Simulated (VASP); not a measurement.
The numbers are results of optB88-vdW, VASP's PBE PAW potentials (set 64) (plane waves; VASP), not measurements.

A VASP calculation is set up with these files.

**POSCAR**
```
TiSe2
1.0
  3.5502714379   0.0000000000   0.0000000000
 -1.7751357189   3.0746253267   0.0000000000
  0.0000000000   0.0000000000   6.0253298902
Ti Se
1 2
Cart
  0.0000000000   0.0000000000   0.0000000000
 -0.0000017751   2.0497512427   1.5441456980
  1.7751374941   1.0248740840   4.4811841922
```

### KPOINTS
```
Automatic
0
gamma
 9 9 5
0 0 0
```

**INCAR**
```
PARAM2=0.22
NSW=60   # most ionic steps
AGGAC=0.0
ALGO=Normal
ENCUT=480
EDIFFG=-0.02   # ionic stop
ISIF=3
GGA=BO
NELM=100   # most electronic steps
LCHARG=F
ISMEAR=1
SIGMA=0.1
EDIFF=1E-6   # SCF stop (eV)
LUSE_VDW=T
LWAVE=F
LMAXMIX=4   # l cut-off of mixed one-centre charges
LASPH=T   # aspherical one-centre terms
PREC=Accurate
IBRION=2   # conjugate gradients
LREAL=F
PARAM1=0.1833333333
SYSTEM=TiSe2
```

POTCAR, in this order: Ti_sv Se (PBE.64 set). Program: vasp_std.

**Question.** What will the output report for the number of irreducible k-points (NKPTS), largest plane-wave count, number of space-group operations, FFT grid (NGX, NGY, NGZ)?

**Answer.** 
```
Property                                      Result
--------------------------------------  ------------
number of irreducible k-points (NKPTS)            50
largest plane-wave count                        1593
number of space-group operations                  12
FFT grid (NGX, NGY, NGZ)                28 × 28 × 48
```

The compound is TiSe2 in the 1T layered structure. It was relaxed first. The start is the result of an earlier pass.
